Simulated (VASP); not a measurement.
VASP input:

### INCAR
```
! general
SYSTEM  = Mn
PREC    = Accurate
ENCUT   = 400
LREAL   = .FALSE.   ! projection in real space or not
LASPH   = .TRUE.

! electronic loop
EDIFF   = 1E-7   ! SCF stop (eV)
NELM    = 100   ! most electronic steps
ALGO    = Normal
LMAXMIX = 4   ! l cut-off of mixed one-centre charges

! smearing
ISMEAR  = -5   ! tetrahedra, Bloechl

! functional
GGA     = PS   ! PBEsol

! ions
ISIF    = 2

! output
LWAVE   = .FALSE.
LCHARG  = .TRUE.
LORBIT  = 11   ! lm-projected
NEDOS   = 601   ! DOS grid
```

File KPOINTS:
```
Automatic
0
Gamma
  20 20 20
```

**POSCAR**
```
Mn
2.4421280
  0.0000000000   0.7071069091   0.7071069091
  0.7071069091   0.0000000000   0.7071069091
  0.7071069091   0.7071069091   0.0000000000
Mn
1
Cartesian
  0.0000000000   0.0000000000   0.0000000000
```

POTCAR, in this order: Mn_pv (PBE.64 set). Program: vasp_std.

Q: Write an equivalent input for the unnamed code.

A: One equivalent input (not run):
Unnamed-code input:
```yaml
crystal:
  lattice:
    - [0.0000000, 1.7268456, 1.7268456]
    - [1.7268456, 0.0000000, 1.7268456]
    - [1.7268456, 1.7268456, 0.0000000]
  atoms:
    - { symbol: Mn, position: [0.0000000, 0.0000000, 0.0000000] }
kpoints:
  mp_grid: { grid: [20, 20, 20] }
hamiltonian:
  xc: pbesol
  pseudopotentials: { kind: paw }
scf:
  occupations: { method: tetrahedron }
  max_iter: 100
output: { forces: true, stress: true, eigenvalues: true }
```
What does not carry over: each code has its own PAW files, so the cut-off isn't converted (ENCUT is set for VASP's; basis.ecutwfc is left out, and the unnamed code then takes the one that its files recommend); the unnamed code stops its SCF on the density residual and VASP on the energy change (EDIFF).

The structure was generated: Mn was put into the fcc type (Fm-3m), which need not be its known phase. It was relaxed first, which changed the volume by -10 %.
